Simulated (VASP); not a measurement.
Method: RPBE GGA, VASP's PBE PAW potentials (set 64) (plane waves; VASP).

VASP ran on this input.

KPOINTS:
```
kpoints
0
Gamma
11 11 11
0 0 0
```

### POSCAR
```
AlFe
2.9075420
  1.0000000000   0.0000000000   0.0000000000
  0.0000000000   1.0000000000   0.0000000000
  0.0000000000   0.0000000000   1.0000000000
Al Fe
1 1
direct
  0.0000000000   0.0000000000   0.0000000000
  0.5000000000   0.5000000000   0.5000000000
```

INCAR:
```
! general
SYSTEM =AlFe
PREC   =Accurate
ENCUT  =300
LREAL  =.FALSE.
LASPH  =.TRUE.

! electronic loop
EDIFF  =1E-6
NELM   =100
ALGO   =Normal
LMAXMIX=4

! smearing
ISMEAR =0
SIGMA  =0.1

! functional
GGA    =RP

! spin
ISPIN  =2

! ions
ISIF   =2

! output
LWAVE  =.FALSE.
LCHARG =.FALSE.
LORBIT =11
```

POTCAR, in this order: Al Fe (PBE.64 set). Program: vasp_std. The INCAR's line for the spin-polarised start is left out here.

Output

**OSZICAR**
```
       N       E                     dE             d eps       ncg     rms          rms(c)
DAV:   1     0.215432195700E+02    0.21543E+02   -0.32082E+03  2571   0.612E+02
DAV:   2    -0.122212905187E+02   -0.33765E+02   -0.30860E+02  2500   0.135E+02
DAV:   3    -0.129472890389E+02   -0.72600E+00   -0.71772E+00  2985   0.245E+01
DAV:   4    -0.129563783910E+02   -0.90894E-02   -0.90866E-02  2834   0.259E+00
DAV:   5    -0.129566018012E+02   -0.22341E-03   -0.22340E-03  2936   0.423E-01    0.140E+01
DAV:   6    -0.141954740776E+02   -0.12389E+01   -0.39945E+01  2911   0.899E+01    0.160E+01
DAV:   7    -0.117902698315E+02    0.24052E+01   -0.21165E+01  2937   0.570E+01    0.421E+00
DAV:   8    -0.118367780994E+02   -0.46508E-01   -0.26212E-01  2828   0.473E+00    0.228E+00
DAV:   9    -0.118472829604E+02   -0.10505E-01   -0.71757E-02  3036   0.238E+00    0.138E+00
DAV:  10    -0.118489177351E+02   -0.16348E-02   -0.50829E-02  3315   0.214E+00    0.502E-01
DAV:  11    -0.118502153963E+02   -0.12977E-02   -0.23631E-03  3171   0.536E-01    0.233E-01
DAV:  12    -0.118503847204E+02   -0.16932E-03   -0.11195E-03  3055   0.356E-01    0.904E-02
DAV:  13    -0.118503850276E+02   -0.30715E-06   -0.35879E-05  2819   0.701E-02    0.465E-02
DAV:  14    -0.118503866583E+02   -0.16308E-05   -0.34164E-05  3116   0.561E-02    0.224E-02
DAV:  15    -0.118503895721E+02   -0.29137E-05   -0.46612E-06  1485   0.228E-02    0.631E-03
DAV:  16    -0.118503895874E+02   -0.15330E-07   -0.38278E-07  1307   0.646E-03
   1 F= -.11850390E+02 E0= -.11844846E+02  d E =-.110871E-01  mag=     0.7116
```

### OUTCAR
```
------------------------ aborting loop because EDIFF is reached ----------------------------------------
  FORCE on cell =-STRESS in cart. coord.  units (eV):
  Direction    XX          YY          ZZ          XY          YZ          ZX
  --------------------------------------------------------------------------------------
  Total       -0.3164541     -0.3164541     -0.3164541      0.0000000      0.0000000      0.0000000
  in kB      -20.6273451    -20.6273451    -20.6273451      0.0000000      0.0000000      0.0000000
  external PRESSURE =     -20.6273451 kB  Pullay stress =       0.0000000 kB
  volume of cell :       24.58
      direct lattice vectors                 reciprocal lattice vectors
     2.907542000  0.000000000  0.000000000     0.343933123  0.000000000  0.000000000
     0.000000000  2.907542000  0.000000000     0.000000000  0.343933123  0.000000000
     0.000000000  0.000000000  2.907542000     0.000000000  0.000000000  0.343933123
 POSITION                                       TOTAL-FORCE (eV/Angst)
 -----------------------------------------------------------------------------------
      0.00000      0.00000      0.00000         0.000000      0.000000      0.000000
      1.45377      1.45377      1.45377         0.000000      0.000000      0.000000
 -----------------------------------------------------------------------------------
    total drift:                                0.000000      0.000000      0.000000
  FREE ENERGIE OF THE ION-ELECTRON SYSTEM (eV)
  ---------------------------------------------------
  free  energy   TOTEN  =       -11.8503895874 eV

  energy  without entropy=      -11.8393025242  energy(sigma->0) =      -11.84484606

 total charge

# of ion       s       p       d       tot
------------------------------------------
    1        0.398   0.426   0.000   0.824
    2        0.417   0.479   6.433   7.328
--------------------------------------------------
tot          0.815   0.905   6.433   8.152

 magnetization (x)

# of ion       s       p       d       tot
------------------------------------------
    1       -0.009  -0.018   0.000  -0.026
    2        0.000   0.007   0.751   0.759
--------------------------------------------------
tot         -0.009  -0.010   0.751   0.733
```
(Selected blocks of OUTCAR.)

At this cut-off the stress carries a Pulay error, which pulls relaxed volumes low. The run has a spin-polarised start.

The structure (B2, CsCl type) comes from a computed database's AlFe entry, with the cell scaled, so the stress and moment belong to this set volume and not to equilibrium; how it stands against other phases isn't given here. The cell was not relaxed at this level. The run is one of a series of settings (GGA = RP against the base run), some of them coarse on purpose.
